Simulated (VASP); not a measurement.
Level of theory: PBEsol GGA, VASP's PBE PAW potentials (set 64) (plane waves; VASP).

A VASP calculation is set up with these files.

**POSCAR**
```
AlNi3
1
    3.4878200000     0.0000000000     0.0000000000
    0.0000000000     4.9325220000     0.0000000000
    0.0000000000     0.0000000000    14.2279110000
Al Ni
3 9
Direct
  0.0000000000   0.6250000000   0.3686770000
  0.0000000000   0.1250000000   0.5437690000
  0.0000000000   0.6250000000   0.7188620000
  0.5000000000   0.3750000000   0.2811380000
  0.0000000000   0.1250000000   0.3686770000
  0.5000000000   0.8750000000   0.2811380000
  0.5000000000   0.8750000000   0.4562240000
  0.0000000000   0.6250000000   0.5437690000
  0.5000000000   0.3750000000   0.4562240000
  0.5000000000   0.3750000000   0.6313160000
  0.0000000000   0.1250000000   0.7188620000
  0.5000000000   0.8750000000   0.6313160000
```

**INCAR**
```
SYSTEM = AlNi3
PREC = Accurate
ENCUT = 300
EDIFF = 1E-6
NELM = 100
ALGO = Normal
LREAL = .FALSE.
LASPH = .TRUE.
ISMEAR = 0
SIGMA = 0.136
GGA = PS
LMAXMIX = 4
LWAVE = .FALSE.
LCHARG = .FALSE.
ISIF = 2
ISPIN = 2
LORBIT = 11
LDIPOL = .TRUE.
IDIPOL = 3
DIPOL = 0.5 0.5 0.5
```

KPOINTS:
```
Regular mesh
0
gamma
 7 5 1
```

POTCAR, in this order: Al Ni (PBE.64 set). Program: vasp_std. The INCAR's line for the spin-polarised start is left out here.

The resulting files:

File OUTCAR:
```
 ion  position               nearest neighbor table
   1  0.000  0.625  0.369-   5 2.47   5 2.47   6 2.47   4 2.47   4 2.47   6 2.47   9 2.47   7 2.47
                             7 2.47   9 2.47   8 2.49
   2  0.000  0.125  0.544-   8 2.47   8 2.47   9 2.47   7 2.47   7 2.47   9 2.47  12 2.47  10 2.47
                            10 2.47  12 2.47   5 2.49  11 2.49
   3  0.000  0.625  0.719-  11 2.47  11 2.47  12 2.47  10 2.47  10 2.47  12 2.47   8 2.49
   4  0.500  0.375  0.281-   6 2.47   6 2.47   1 2.47   5 2.47   1 2.47   5 2.47   9 2.49
   5  0.000  0.125  0.369-   1 2.47   1 2.47   6 2.47   4 2.47   4 2.47   6 2.47   9 2.47   7 2.47
                             7 2.47   9 2.47   2 2.49
   6  0.500  0.875  0.281-   4 2.47   4 2.47   5 2.47   1 2.47   1 2.47   5 2.47   7 2.49
   7  0.500  0.875  0.456-   9 2.47   9 2.47   2 2.47   8 2.47   2 2.47   8 2.47   1 2.47   5 2.47
                             5 2.47   1 2.47   6 2.49  12 2.49
   8  0.000  0.625  0.544-   2 2.47   2 2.47   9 2.47   7 2.47   7 2.47   9 2.47  12 2.47  10 2.47
                            10 2.47  12 2.47   1 2.49   3 2.49
   9  0.500  0.375  0.456-   7 2.47   7 2.47   8 2.47   2 2.47   2 2.47   8 2.47   1 2.47   5 2.47
                             5 2.47   1 2.47   4 2.49  10 2.49
  10  0.500  0.375  0.631-  12 2.47  12 2.47   3 2.47  11 2.47   3 2.47  11 2.47   2 2.47   8 2.47
                             8 2.47   2 2.47   9 2.49
  11  0.000  0.125  0.719-   3 2.47   3 2.47  12 2.47  10 2.47  10 2.47  12 2.47   2 2.49
  12  0.500  0.875  0.631-  10 2.47  10 2.47  11 2.47   3 2.47   3 2.47  11 2.47   2 2.47   8 2.47
                             8 2.47   2 2.47   7 2.49
  LATTYP: Found a simple orthorhombic cell.
 ALAT       =     3.4878200000
 B/A-ratio  =     1.4142134629
 C/A-ratio  =     4.0793134393
 Subroutine PRICEL returns:
 Original cell was already a primitive cell.
 Subroutine GETGRP returns: Found  4 space group operations
The static configuration has the point symmetry C_1h.
 The point group associated with its full space group is C_2v.
The dynamic configuration has the point symmetry C_1h.
The overall configuration has the point symmetry C_1h.
 Subroutine INISYM returns: Found  4 space group operations
 Subroutine IBZKPT returns following result:
 Found     12 irreducible k-points:

 Following reciprocal coordinates:
            Coordinates               Weight
  0.000000  0.000000  0.000000      1.000000
  0.142857  0.000000  0.000000      2.000000
...
```

OSZICAR:
```
       N       E                     dE             d eps       ncg     rms          rms(c)
DAV:   1     0.573663611060E+03    0.57366E+03   -0.31053E+04  3304   0.109E+03
DAV:   2    -0.281654349115E+02   -0.60183E+03   -0.56840E+03  3264   0.292E+02
DAV:   3    -0.774784966068E+02   -0.49313E+02   -0.46482E+02  3568   0.112E+02
DAV:   4    -0.785560128369E+02   -0.10775E+01   -0.10721E+01  3664   0.174E+01
DAV:   5    -0.785903301580E+02   -0.34317E-01   -0.34313E-01  4328   0.235E+00    0.406E+01
DAV:   6    -0.107335213201E+03   -0.28745E+02   -0.28435E+02  3848   0.240E+02    0.692E+01
DAV:   7    -0.836471474681E+02    0.23688E+02   -0.15483E+02  4216   0.139E+02    0.478E+01
DAV:   8    -0.720024148551E+02    0.11645E+02   -0.68073E+01  4024   0.113E+02    0.377E+01
DAV:   9    -0.711830780159E+02    0.81934E+00   -0.81001E+01  3788   0.925E+01    0.304E+01
DAV:  10    -0.665450310323E+02    0.46380E+01   -0.32171E+01  4816   0.776E+01    0.204E+01
DAV:  11    -0.649272023783E+02    0.16178E+01   -0.10282E+01  3956   0.624E+01    0.149E+01
DAV:  12    -0.650924533191E+02   -0.16525E+00   -0.54925E+00  3696   0.403E+01    0.958E+00
DAV:  13    -0.656815904297E+02   -0.58914E+00   -0.32962E+00  3588   0.335E+01    0.110E+01
DAV:  14    -0.665655715809E+02   -0.88398E+00   -0.20548E+00  3712   0.276E+01    0.116E+01
DAV:  15    -0.663349671618E+02    0.23060E+00   -0.22098E+00  3504   0.274E+01    0.597E+00
DAV:  16    -0.667382406919E+02   -0.40327E+00   -0.84515E-01  3836   0.152E+01    0.335E+00
DAV:  17    -0.669224233711E+02   -0.18418E+00   -0.56312E-01  3608   0.865E+00    0.242E+00
DAV:  18    -0.670336083855E+02   -0.11119E+00   -0.45820E-01  3596   0.834E+00    0.319E+00
DAV:  19    -0.670483547275E+02   -0.14746E-01   -0.32705E-01  3548   0.772E+00    0.179E+00
DAV:  20    -0.670705551358E+02   -0.22200E-01   -0.11629E-01  3752   0.422E+00    0.956E-01
DAV:  21    -0.671081990007E+02   -0.37644E-01   -0.40673E-02  3520   0.130E+00    0.512E-01
DAV:  22    -0.671428233369E+02   -0.34624E-01   -0.13099E-02  3504   0.516E-01    0.545E-01
DAV:  23    -0.671759504623E+02   -0.33127E-01   -0.13003E-02  3488   0.607E-01    0.210E-01
DAV:  24    -0.671923791401E+02   -0.16429E-01   -0.39239E-03  3480   0.258E-01    0.105E-01
DAV:  25    -0.672082675376E+02   -0.15888E-01   -0.47097E-03  3392   0.228E-01    0.953E-02
DAV:  26    -0.672144170495E+02   -0.61495E-02   -0.13519E-03  3468   0.193E-01    0.737E-02
DAV:  27    -0.672166114941E+02   -0.21944E-02   -0.46210E-04  3448   0.127E-01    0.366E-02
DAV:  28    -0.672175401970E+02   -0.92870E-03   -0.20942E-04  3472   0.667E-02    0.256E-02
DAV:  29    -0.672177389482E+02   -0.19875E-03   -0.51257E-05  3524   0.561E-02    0.144E-02
DAV:  30    -0.672177908902E+02   -0.51942E-04   -0.18376E-05  3508   0.345E-02    0.126E-02
DAV:  31    -0.672177977364E+02   -0.68462E-05   -0.34450E-06  3004   0.192E-02    0.934E-03
DAV:  32    -0.672178006454E+02   -0.29090E-05   -0.14739E-06  2484   0.961E-03    0.613E-03
DAV:  33    -0.672178014225E+02   -0.77708E-06   -0.78155E-07  2280   0.752E-03
   1 F= -.67217801E+02 E0= -.67157652E+02  d E =-.120299E+00  mag=     2.0856
```

OUTCAR:
```
------------------------ aborting loop because EDIFF is reached ----------------------------------------
  FORCE on cell =-STRESS in cart. coord.  units (eV):
  Direction    XX          YY          ZZ          XY          YZ          ZX
  --------------------------------------------------------------------------------------
  Total       -4.3393762     -2.4732287     -2.9715696      0.0000000      0.0000000      0.0000000
  in kB      -28.4036169    -16.1886495    -19.4505665      0.0000000      0.0000000      0.0000000
  external PRESSURE =     -21.3476110 kB  Pullay stress =       0.0000000 kB
  volume of cell :      244.77
      direct lattice vectors                 reciprocal lattice vectors
     3.487820000  0.000000000  0.000000000     0.286712044  0.000000000  0.000000000
     0.000000000  4.932522000  0.000000000     0.000000000  0.202736045  0.000000000
     0.000000000  0.000000000 14.227911000     0.000000000  0.000000000  0.070284387
 POSITION                                       TOTAL-FORCE (eV/Angst)
 -----------------------------------------------------------------------------------
      0.00000      3.08283      5.24550         0.000000      0.000000     -0.457019
      0.00000      0.61657      7.73670         0.000000      0.000000      0.105478
      0.00000      3.08283     10.22790         0.000000      0.000000     -0.313372
      1.74391      1.84970      4.00001         0.000000     -0.010759      0.636095
      0.00000      0.61657      5.24550         0.000000      0.000000     -0.601820
      1.74391      4.31596      4.00001         0.000000      0.010759      0.636095
      1.74391      4.31596      6.49111         0.000000     -0.077595     -0.147643
      0.00000      3.08283      7.73670         0.000000      0.000000     -0.090913
      1.74391      1.84970      6.49111         0.000000      0.077595     -0.147643
      1.74391      1.84970      8.98231         0.000000      0.069951      0.463300
      0.00000      0.61657     10.22790         0.000000      0.000000     -0.545859
      1.74391      4.31596      8.98231         0.000000     -0.069951      0.463300
 -----------------------------------------------------------------------------------
    total drift:                               -0.000000      0.000000      0.001153
  FREE ENERGIE OF THE ION-ELECTRON SYSTEM (eV)
  ---------------------------------------------------
  free  energy   TOTEN  =       -67.2178014225 eV

  energy  without entropy=      -67.0975023920  energy(sigma->0) =      -67.15765191

 total charge

# of ion       s       p       d       tot
------------------------------------------
    1        0.413   0.413   0.000   0.827
    2        0.409   0.420   0.000   0.829
    3        0.455   0.339   0.000   0.794
    4        0.472   0.314   8.392   9.179
    5        0.508   0.520   8.367   9.395
    6        0.472   0.314   8.392   9.179
    7        0.517   0.564   8.396   9.476
    8        0.519   0.567   8.396   9.482
    9        0.517   0.564   8.396   9.476
   10        0.515   0.538   8.385   9.439
   11        0.475   0.346   8.399   9.219
   12        0.515   0.538   8.385   9.439
--------------------------------------------------
tot          5.787   5.439  75.508  86.734

 magnetization (x)

# of ion       s       p       d       tot
------------------------------------------
    1       -0.001  -0.008   0.000  -0.009
    2       -0.000  -0.006   0.000  -0.006
    3       -0.002  -0.007   0.000  -0.009
    4        0.001  -0.000   0.343   0.344
    5       -0.003  -0.009   0.293   0.281
    6        0.001  -0.000   0.343   0.344
    7       -0.003  -0.010   0.249   0.237
    8       -0.003  -0.009   0.205   0.193
    9       -0.003  -0.010   0.249   0.237
   10        0.000  -0.006   0.165   0.159
   11       -0.001   0.003   0.196   0.198
   12        0.000  -0.006   0.165   0.159
--------------------------------------------------
tot         -0.012  -0.069   2.209   2.128
```
(Selected blocks of OUTCAR.)

At this cut-off the stress carries a Pulay error, which pulls relaxed volumes low. The cell holds a wide vacuum, so values per volume refer to the whole cell. The run has a spin-polarised start.

The cell is an unrelaxed, slightly strained slab with vacuum, cut from the ordered cubic phase of AlNi3, which is stable in bulk. It isn't a free-standing sheet material.
